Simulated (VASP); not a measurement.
Output of a VASP run:

**OSZICAR**
```
...
DAV:  20    -0.634516876484E+02    0.70990E-05   -0.97095E-07   304   0.143E-02    0.155E-02
DAV:  21    -0.634517108557E+02   -0.23207E-04   -0.19919E-05   424   0.547E-02    0.143E-02
DAV:  22    -0.634517010600E+02    0.97957E-05   -0.66758E-06   420   0.416E-02    0.120E-02
DAV:  23    -0.634516993212E+02    0.17389E-05   -0.13434E-07   268   0.435E-03    0.115E-02
DAV:  24    -0.634516969191E+02    0.24020E-05   -0.89137E-08   264   0.430E-03    0.114E-02
DAV:  25    -0.634516886826E+02    0.82366E-05   -0.10492E-06   304   0.158E-02    0.672E-03
DAV:  26    -0.634516861375E+02    0.25451E-05   -0.35469E-07   256   0.747E-03    0.209E-03
DAV:  27    -0.634516876373E+02   -0.14998E-05   -0.11194E-07   252   0.434E-03    0.111E-03
DAV:  28    -0.634516871681E+02    0.46920E-06   -0.57088E-08   248   0.344E-03
   1 F= -.63451687E+02 E0= -.63451687E+02  d E =-.634517E+02
       N       E                     dE             d eps       ncg     rms          rms(c)
DAV:   1    -0.634907344993E+02   -0.39047E-01   -0.10494E+00   384   0.819E+00    0.136E+00
DAV:   2    -0.634628951743E+02    0.27839E-01   -0.75652E-02   504   0.246E+00    0.812E-01
DAV:   3    -0.634555024039E+02    0.73928E-02   -0.14304E-02   464   0.114E+00    0.610E-01
DAV:   4    -0.634533080770E+02    0.21943E-02   -0.10145E-02   616   0.108E+00    0.250E-01
DAV:   5    -0.634543306467E+02   -0.10226E-02   -0.27464E-03   384   0.867E-01    0.913E-02
DAV:   6    -0.634545902702E+02   -0.25962E-03   -0.11266E-03   620   0.482E-01    0.694E-02
DAV:   7    -0.634547119493E+02   -0.12168E-03   -0.72485E-04   452   0.416E-01    0.273E-02
DAV:   8    -0.634545992928E+02    0.11266E-03   -0.14494E-04   456   0.163E-01    0.254E-02
DAV:   9    -0.634546459078E+02   -0.46615E-04   -0.47600E-05   408   0.846E-02    0.120E-02
DAV:  10    -0.634546313222E+02    0.14586E-04   -0.12954E-04   512   0.148E-01    0.525E-03
DAV:  11    -0.634546175202E+02    0.13802E-04   -0.10529E-05   484   0.447E-02    0.445E-03
DAV:  12    -0.634546164837E+02    0.10366E-05   -0.63594E-07   304   0.106E-02    0.288E-03
DAV:  13    -0.634546155567E+02    0.92701E-06   -0.18436E-06   384   0.197E-02
   2 F= -.63454616E+02 E0= -.63454616E+02  d E =-.292839E-02
       N       E                     dE             d eps       ncg     rms          rms(c)
DAV:   1    -0.634565745272E+02   -0.19580E-02   -0.49920E-02   384   0.178E+00    0.278E-01
DAV:   2    -0.634553544937E+02    0.12200E-02   -0.36693E-03   504   0.542E-01    0.171E-01
DAV:   3    -0.634549944762E+02    0.36002E-03   -0.98866E-04   532   0.279E-01    0.112E-01
DAV:   4    -0.634549109496E+02    0.83527E-04   -0.34445E-04   488   0.235E-01    0.420E-02
DAV:   5    -0.634548885492E+02    0.22400E-04   -0.17734E-04   384   0.225E-01    0.253E-02
DAV:   6    -0.634549037139E+02   -0.15165E-04   -0.13559E-04   432   0.188E-01    0.191E-02
DAV:   7    -0.634548650166E+02    0.38697E-04   -0.56900E-05   384   0.129E-01    0.469E-03
DAV:   8    -0.634548533730E+02    0.11644E-04   -0.14813E-05   592   0.471E-02    0.436E-03
DAV:   9    -0.634548548481E+02   -0.14751E-05   -0.10241E-06   372   0.116E-02    0.224E-03
DAV:  10    -0.634548577279E+02   -0.28798E-05   -0.14433E-06   308   0.163E-02    0.294E-03
DAV:  11    -0.634548543828E+02    0.33452E-05   -0.79118E-07   280   0.151E-02    0.644E-04
DAV:  12    -0.634548533461E+02    0.10367E-05   -0.60350E-08   216   0.295E-03    0.772E-04
DAV:  13    -0.634548531820E+02    0.16411E-06   -0.36327E-08   204   0.281E-03
   3 F= -.63454853E+02 E0= -.63454853E+02  d E =-.316601E-02
```

**OUTCAR**
```
------------------------ aborting loop because EDIFF is reached ----------------------------------------
  FORCE on cell =-STRESS in cart. coord.  units (eV):
  Direction    XX          YY          ZZ          XY          YZ          ZX
  --------------------------------------------------------------------------------------
  Total        0.0111823      0.0111823      0.0111823      0.0000000      0.0000000     -0.0000000
  in kB        0.2379608      0.2379608      0.2379608      0.0000000      0.0000000     -0.0000000
  external PRESSURE =       0.2379608 kB  Pullay stress =       0.0000000 kB
  volume of cell :       75.29
      direct lattice vectors                 reciprocal lattice vectors
     0.000000000  3.351473317  3.351473317    -0.149188119  0.149188119  0.149188119
     3.351473317  0.000000000  3.351473317     0.149188119 -0.149188119  0.149188119
     3.351473317  3.351473317  0.000000000     0.149188119  0.149188119 -0.149188119
 POSITION                                       TOTAL-FORCE (eV/Angst)
 -----------------------------------------------------------------------------------
      0.00000      0.00000      0.00000         0.000000      0.000000     -0.000000
      3.35147      3.35147      3.35147        -0.000000      0.000000      0.000000
 -----------------------------------------------------------------------------------
    total drift:                                0.000000      0.000000      0.000000
  FREE ENERGIE OF THE ION-ELECTRON SYSTEM (eV)
  ---------------------------------------------------
  free  energy   TOTEN  =       -63.4548531820 eV

  energy  without entropy=      -63.4548531819  energy(sigma->0) =      -63.45485318

 reached required accuracy - stopping structural energy minimisation
```
(Selected blocks of OUTCAR.)

**POSCAR**
```
SrTe
1
    0.0000000000     3.3300000000     3.3300000000
    3.3300000000     0.0000000000     3.3300000000
    3.3300000000     3.3300000000     0.0000000000
Sr Te
1 1
Direct
  0.0000000000   0.0000000000   0.0000000000
  0.5000000000   0.5000000000   0.5000000000
```

Write an INCAR and KPOINTS that could have produced this output.

One answer among several that fit: the input of the run itself, SCAN meta-GGA, plane waves, VASP's PBE PAW potentials (set 64).

**INCAR**
```
! general
SYSTEM   =  SrTe
PREC     =  Accurate
ENCUT    =  520
LREAL    =  F
LASPH    =  T

! electronic loop
EDIFF    =  1E-6
NELM     =  100
ALGO     =  Normal
LMAXMIX  =  4
LMIXTAU  =  T

! smearing
ISMEAR   =  0
SIGMA    =  0.05

! functional
METAGGA  =  SCAN

! ions
IBRION   =  2
NSW      =  60
ISIF     =  3
EDIFFG   =  -0.01

! output
LWAVE    =  F
LCHARG   =  F
```

**KPOINTS**
```
Automatic mesh
0
Gamma
6 6 6
0 0 0
```

POTCAR, in this order: Sr_sv Te (PBE.64 set). Program: vasp_std.

The compound is SrTe in the rock salt structure. This run relaxes it. Symmetry was kept, so distortions that lower it aren't found.
